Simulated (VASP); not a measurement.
# BaTiS3 (Pm-3m) in VASP: single point with HSE06

Aim: the single point of BaTiS3 with HSE06.

All numbers are computed with VASP 6.6.1; they aren't measurements. Logs are shortened: lines on timing, memory, paths and dates and some standing lists are left out, and cuts for length are marked.

**1. The cell of the first run**

The structure is cubic, space group Pm-3m (No. 221). The conventional cell has a = 4.819 Å, b = 4.819 Å, c = 4.819 Å, α = 90.00°, β = 90.00°, γ = 90.00°. Ba (site symmetry m-3m) has 12 S at 3.41 Å and 8 Ti at 4.17 Å within 4.5 Å. Ti (site symmetry m-3m) has 6 S at 2.41 Å within 3.2 Å. Within 3.2 Å of S (site symmetry 4/mmm) lie 2 Ti at 2.41 Å.

**2. Single point, HSE06**

File POSCAR:

```
BaTiS3
1.0
    4.8190458249      0.0000000000      0.0000000000
    0.0000000000      4.8190458249      0.0000000000
    0.0000000000      0.0000000000      4.8190458249
Ba Ti S
1 1 3
Direct
    0.0000000000      0.0000000000      0.0000000000
    0.5000000000      0.5000000000      0.5000000000
    0.5000000000      0.5000000000      0.0000000000
    0.5000000000      0.0000000000      0.5000000000
    0.0000000000      0.5000000000      0.5000000000
```

File INCAR.step1:

```
PREC = Accurate
ENCUT = 520
EDIFF = 1E-5
ISMEAR = -1
SIGMA = 0.02
LREAL = F
LASPH = T
NELM = 80
ALGO = Normal
ISIF = 2
LWAVE = T
LCHARG = F
GGA = PE
NBANDS = 28
KPAR = 4
```

File INCAR.step2:

```
PREC = Accurate
ENCUT = 520
EDIFF = 1E-6
ISMEAR = -1
SIGMA = 0.02
LREAL = F
LASPH = T
NELM = 80
ALGO = Normal
ISIF = 2
LWAVE = F
LCHARG = F
GGA = PE
LHFCALC = T
HFSCREEN = 0.2079
PRECFOCK = Fast
ISTART = 1
NBANDS = 28
KPAR = 4
```

File KPOINTS:

```
regular mesh
0
Gamma
  4 4 4
```

Potentials or basis: VASP PAW PBE potentials, release 64 (Ba_sv, Ti_sv, S).

Command:

```
cat potpaw_PBE.64/Ba_sv/POTCAR potpaw_PBE.64/Ti_sv/POTCAR potpaw_PBE.64/S/POTCAR > POTCAR
cp INCAR.step1 INCAR
mpirun -np 4 vasp_std > vasp.out
cp INCAR.step2 INCAR
mpirun -np 4 vasp_std > vasp.out
```

OUTCAR:

```text
PREC = Accurate
   ENCUT = 520
   EDIFF = 1E-6
   ISMEAR = -1
   LREAL = F
   LASPH = T
   NELM = 80
   ISIF = 2
   GGA = PE
   LHFCALC = T
   HFSCREEN = 0.2079
   PRECFOCK = Fast
   ISTART = 1

 ion  position               nearest neighbor table
   1  0.000  0.000  0.000-   3 3.41   4 3.41   5 3.41   4 3.41   5 3.41   3 3.41   5 3.41   5 3.41
                             3 3.41   4 3.41   4 3.41   3 3.41
   2  0.500  0.500  0.500-   3 2.41   4 2.41   5 2.41   3 2.41   4 2.41   5 2.41
   3  0.500  0.500  0.000-   2 2.41   2 2.41   1 3.41   1 3.41   1 3.41   1 3.41
   4  0.500  0.000  0.500-   2 2.41   2 2.41   1 3.41   1 3.41   1 3.41   1 3.41
   5  0.000  0.500  0.500-   2 2.41   2 2.41   1 3.41   1 3.41   1 3.41   1 3.41

  LATTYP: Found a simple cubic cell.
 ALAT       =     4.8190458249

  Lattice vectors:

 A1 = (   4.8190458249,   0.0000000000,   0.0000000000)
 A2 = (   0.0000000000,   4.8190458249,   0.0000000000)
 A3 = (   0.0000000000,   0.0000000000,   4.8190458249)

Analysis of symmetry for initial positions (statically):
=====================================================================
 Subroutine PRICEL returns:
 Original cell was already a primitive cell.

 Routine SETGRP: Setting up the symmetry group for a
 simple cubic supercell.

 Subroutine GETGRP returns: Found 48 space group operations
 (whereof 48 operations were pure point group operations)
 out of a pool of 48 trial point group operations.

The static configuration has the point symmetry O_h .

Analysis of symmetry for dynamics (positions and initial velocities):
=====================================================================
 Subroutine PRICEL returns:
 Original cell was already a primitive cell.

 Routine SETGRP: Setting up the symmetry group for a
 simple cubic supercell.

 Subroutine GETGRP returns: Found 48 space group operations
 (whereof 48 operations were pure point group operations)
 out of a pool of 48 trial point group operations.

The dynamic configuration has the point symmetry O_h .

 Subroutine INISYM returns: Found 48 space group operations
 (whereof 48 operations are pure point group operations),
 and found     1 'primitive' translations

----------------------------------------------------------------------------------------

                                     Primitive cell

  volume of cell :     111.9137

  direct lattice vectors                    reciprocal lattice vectors
     4.819045825  0.000000000  0.000000000     0.207509959  0.000000000  0.000000000
     0.000000000  4.819045825  0.000000000     0.000000000  0.207509959  0.000000000
     0.000000000  0.000000000  4.819045825     0.000000000  0.000000000  0.207509959

  length of vectors
     4.819045825  4.819045825  4.819045825     0.207509959  0.207509959  0.207509959

  position of ions in fractional coordinates (direct lattice)
     0.000000000  0.000000000  0.000000000
     0.500000000  0.500000000  0.500000000
     0.500000000  0.500000000  0.000000000
     0.500000000  0.000000000  0.500000000
     0.000000000  0.500000000  0.500000000

  ion indices of the primitive-cell ions
   primitive index   ion index
                 1           1
                 2           2
                 3           3
                 4           4
                 5           5

----------------------------------------------------------------------------------------

 KPOINTS: regular mesh

Automatic generation of k-mesh.
 Grid dimensions read from file:
 generate k-points for:    4    4    4

 Generating k-lattice:

  Cartesian coordinates                     Fractional coordinates (reciprocal lattice)
     0.051877490  0.000000000  0.000000000     0.250000000  0.000000000  0.000000000
     0.000000000  0.051877490  0.000000000     0.000000000  0.250000000  0.000000000
     0.000000000  0.000000000  0.051877490     0.000000000  0.000000000  0.250000000

  Length of vectors
     0.051877490  0.051877490  0.051877490

  Shift w.r.t. Gamma in fractional coordinates (k-lattice)
     0.000000000  0.000000000  0.000000000

 Subroutine IBZKPT returns following result:
 ===========================================

 Found     10 irreducible k-points:

 Following reciprocal coordinates:
            Coordinates               Weight
  0.000000  0.000000  0.000000      1.000000
  0.250000  0.000000  0.000000      6.000000
  0.500000  0.000000  0.000000      3.000000
  0.250000  0.250000  0.000000     12.000000
  0.500000  0.250000  0.000000     12.000000
  0.500000  0.500000  0.000000      3.000000
  0.250000  0.250000  0.250000      8.000000
  0.500000  0.250000  0.250000     12.000000
  0.500000  0.500000  0.250000      6.000000
  0.500000  0.500000  0.500000      1.000000
   k-points           NKPTS =     10   k-points in BZ     NKDIM =     64   number of bands    NBANDS=     28
   number of dos      NEDOS =    301   number of ions     NIONS =      5
   total plane-waves  NPLWV =  46656
   dimension x,y,z NGX =    36 NGY =   36 NGZ =   36
   dimension x,y,z NGXF=    72 NGYF=   72 NGZF=   72
   ions per type =               1   1   3
   NGX,Y,Z   is equivalent  to a cutoff of  12.42, 12.42, 12.42 a.u.
   NGXF,Y,Z  is equivalent  to a cutoff of  24.84, 24.84, 24.84 a.u.
 SYSTEM =  unknown system
   PREC   = accura    normal or accurate (medium, high low for compatibility)
   ISTART =      1    job   : 0-new  1-cont  2-samecut
   ICHARG =      0    charge: 1-file 2-atom 10-const
   ISPIN  =      1    spin polarized calculation?
   LNONCOLLINEAR =      F non collinear calculations
   LSORBIT =      F    spin-orbit coupling
   LASPH  =      T    aspherical Exc in radial PAW
   ENCUT  =  520.0 eV  38.22 Ry    6.18 a.u.   8.96  8.96  8.96*2*pi/ulx,y,z
   NELM   =     80;   NELMIN=  2; NELMDL=  0     # of ELM steps
   EDIFF  = 0.1E-05   stopping-criterion for ELM
   LREAL  =      F    real-space projection
   EDIFFG = 0.1E-04   stopping-criterion for IOM
   NSW    =      0    number of steps for IOM
   IBRION =     -1    ionic relax: 0-MD 1-quasi-New 2-CG
   NFREE  =      0    steps in history (QN), initial steepest desc. (CG)
   ISIF   =      2    stress and relaxation
   ISYM   =      3    0-nonsym 1-usesym 2-fastsym
   POTIM  = 0.5000    time-step for ionic-motion
   TEBEG  =    0.0;   TEEND  =   0.0 temperature during run
   PSTRESS=    0.0 pullay stress
   NELECT =      40.0000    total number of electrons
   NUPDOWN=      -1.0000    fix difference up-down
   EMIN   =  10.00;   EMAX   =-10.00  energy-range for DOS
   EFERMI =   0.00;   METHOD = LEGACY
   ISMEAR =    -1;   SIGMA  =   0.02  broadening in eV -4-tet -1-fermi 0-gaus
   EFERMI_NEDOS =   21; number of points for ismear=-14 and -15
   IALGO  =     38    algorithm
   IMIX   =      1    mixing-type and parameters
     AMIX     =   0.40;   BMIX     =  1.00
     AMIX_MAG =   1.60;   BMIX_MAG =  1.00
  volume/ion in A,a.u.               =      22.38       151.05
  Fermi-wavevector in a.u.,A,eV,Ry     =   1.161806  2.195496 18.365064  1.349794
  Thomas-Fermi vector in A             =   2.298374
   LORBIT       =      0    0 simple, 1 ext, 2 COOP (PROOUT), +10 PAW based schemes
   GGA     = PE    functional components
   LHFCALC =     T    Hartree Fock is set to
   PRECFOCK=fast      Normal, Fast or Accurate (Low or Medium for compatibility)
   ENCUT4O =  -1.0   cutoff for four orbital integrals eV
   NKREDX  =     1    reduce k-point grid by
   NKREDY  =     1    reduce k-point grid by
   NKREDZ  =     1    reduce k-point grid by
   AEXX    =    0.2500 exact exchange contribution
   HFSCREEN=    0.2079 screening length (either q_TF or 0.3 A-1)
   HFSCREENC=   0.2079 screening length for correlation (either q_TF or 0.3 A-1)
   ENCUTFOCK=  -1.0 apply spherical cutoff to Coloumb kernel
   IVDW    =     0    specifies the selected vdW correction
   LEPSILON=     F    determine dielectric tensor
   LRPA    =     F    only Hartree local field effects (RPA)
 non-spin polarized calculation
  energy-cutoff  :      520.00
  volume of cell :      111.91
 maximum number of plane-waves:      3031
 NGX is ok and might be reduce to    36
  NGX = 20; NGY = 20; NGZ = 20

 number of electron      39.9999993 magnetization

 Free energy of the ion-electron system (eV)
  ---------------------------------------------------
  ext. energy  EPLUGINS =         0.00000000
  ---------------------------------------------------
  free energy    TOTEN  =       -35.67227286 eV

  energy without entropy =      -35.67224855  energy(sigma->0) =      -35.67226071

 E-fermi :   4.3909     XC(G=0):  -8.1742

 val. band max:        4.2463611405   @ k =   0.5000   0.5000   0.5000
 cond. band min:       4.5362563555   @ k =   0.0000   0.0000   0.0000
 fundamental gap:      0.2898952150
 Fermi energy:         4.3908878007

 k-point     1 :       0.0000    0.0000    0.0000
  band No.  band energies     occupation
      1     -58.7625      2.00000
      2     -33.3241      2.00000
      3     -33.3241      2.00000
      4     -33.3241      2.00000
      5     -24.7889      2.00000
      6     -10.3788      2.00000
[... 20 lines left out ...]
     27       7.9040      0.00000
     28       8.8677      0.00000

 k-point     2 :       0.2500    0.0000    0.0000
  band No.  band energies     occupation
      1     -58.7625      2.00000
      2     -33.3248      2.00000
      3     -33.3238      2.00000
      4     -33.3238      2.00000
      5     -24.7846      2.00000
      6     -10.4454      2.00000
[... 20 lines left out ...]
     27       9.0100      0.00000
     28       9.3440      0.00000

 k-point     3 :       0.5000    0.0000    0.0000
  band No.  band energies     occupation
      1     -58.7626      2.00000
      2     -33.3255      2.00000
      3     -33.3235      2.00000
      4     -33.3235      2.00000
      5     -24.7802      2.00000
      6     -10.5510      2.00000
[... 20 lines left out ...]
     27       9.7752      0.00000
     28      10.3168      0.00000

 k-point     4 :       0.2500    0.2500    0.0000
  band No.  band energies     occupation
      1     -58.7626      2.00000
      2     -33.3245      2.00000
      3     -33.3244      2.00000
      4     -33.3235      2.00000
      5     -24.7805      2.00000
      6     -10.3346      2.00000
[... 20 lines left out ...]
     27       9.5997      0.00000
     28      10.1914      0.00000

 k-point     5 :       0.5000    0.2500    0.0000
  band No.  band energies     occupation
      1     -58.7626      2.00000
      2     -33.3252      2.00000
      3     -33.3242      2.00000
      4     -33.3231      2.00000
      5     -24.7764      2.00000
      6     -10.2879      2.00000
[... 20 lines left out ...]
     27      10.3124      0.00000
     28      10.6424      0.00000

 k-point     6 :       0.5000    0.5000    0.0000
  band No.  band energies     occupation
      1     -58.7626      2.00000
      2     -33.3250      2.00000
      3     -33.3250      2.00000
      4     -33.3229      2.00000
      5     -24.7726      2.00000
      6      -9.7904      2.00000
[... 20 lines left out ...]
     27      10.4532      0.00000
     28      11.8152      0.00000

 k-point     7 :       0.2500    0.2500    0.2500
  band No.  band energies     occupation
      1     -58.7626      2.00000
      2     -33.3242      2.00000
      3     -33.3242      2.00000
      4     -33.3241      2.00000
      5     -24.7766      2.00000
      6     -10.1857      2.00000
[... 20 lines left out ...]
     27       9.5594      0.00000
     28       9.5594      0.00000

 k-point     8 :       0.5000    0.2500    0.2500
  band No.  band energies     occupation
      1     -58.7626      2.00000
      2     -33.3249      2.00000
      3     -33.3239      2.00000
      4     -33.3238      2.00000
      5     -24.7727      2.00000
      6     -10.0392      2.00000
[... 20 lines left out ...]
     27      10.3459      0.00000
     28      10.5776      0.00000

 k-point     9 :       0.5000    0.5000    0.2500
  band No.  band energies     occupation
      1     -58.7627      2.00000
      2     -33.3247      2.00000
      3     -33.3247      2.00000
      4     -33.3235      2.00000
      5     -24.7690      2.00000
      6      -9.5795      2.00000
[... 20 lines left out ...]
     27      10.3803      0.00000
     28      10.3803      0.00000

 k-point    10 :       0.5000    0.5000    0.5000
  band No.  band energies     occupation
      1     -58.7627      2.00000
      2     -33.3243      2.00000
      3     -33.3243      2.00000
      4     -33.3243      2.00000
      5     -24.7653      2.00000
      6      -9.1021      2.00000
[... 20 lines left out ...]
     27       9.5024      0.00000
     28      10.4950      0.00000

------------------------ aborting loop because EDIFF is reached ----------------------------------------

  FORCE on cell =-STRESS in cart. coord.  units (eV):
  Direction    XX          YY          ZZ          XY          YZ          ZX
  --------------------------------------------------------------------------------------
  -------------------------------------------------------------------------------------
  Total       -0.4670765     -0.4670765     -0.4670765     -0.0000000     -0.0000000     -0.0000000
  in kB       -6.6867546     -6.6867546     -6.6867546     -0.0000000     -0.0000000     -0.0000000
  external PRESSURE =      -6.6867546 kB  Pullay stress =       0.0000000 kB

 VOLUME and BASIS-vectors are now :
 -----------------------------------------------------------------------------
  energy-cutoff  :      520.00
  volume of cell :      111.91
      direct lattice vectors                 reciprocal lattice vectors
     4.819045825  0.000000000  0.000000000     0.207509959  0.000000000  0.000000000
     0.000000000  4.819045825  0.000000000     0.000000000  0.207509959  0.000000000
     0.000000000  0.000000000  4.819045825     0.000000000  0.000000000  0.207509959

 POSITION                                       TOTAL-FORCE (eV/Angst)
 -----------------------------------------------------------------------------------
      0.00000      0.00000      0.00000         0.000000      0.000000      0.000000
      2.40952      2.40952      2.40952         0.000000      0.000000      0.000000
      2.40952      2.40952      0.00000         0.000000      0.000000      0.000000
      2.40952      0.00000      2.40952         0.000000      0.000000      0.000000
      0.00000      2.40952      2.40952         0.000000      0.000000      0.000000
 -----------------------------------------------------------------------------------
    total drift:                               -0.000000      0.000002      0.000002

  FREE ENERGIE OF THE ION-ELECTRON SYSTEM (eV)
  ---------------------------------------------------
  free  energy   TOTEN  =       -35.6722728587 eV

  energy  without entropy=      -35.6722485548  energy(sigma->0) =      -35.67226071
```

Wall time 16 min (4 MPI ranks of AMD EPYC 7R43 (Zen 3), shared host); peak memory 0.31 GiB.

Results:

- Free energy: -35.6723 eV
- Pressure: -0.7 GPa
- Band gap on the k mesh: 0.29 eV (least direct gap 0.67 eV)

Caveat: the PAW data sets were made with another functional, which shifts forces and pressure a little; spin-orbit coupling is left out, which moves the levels of the heavy elements.
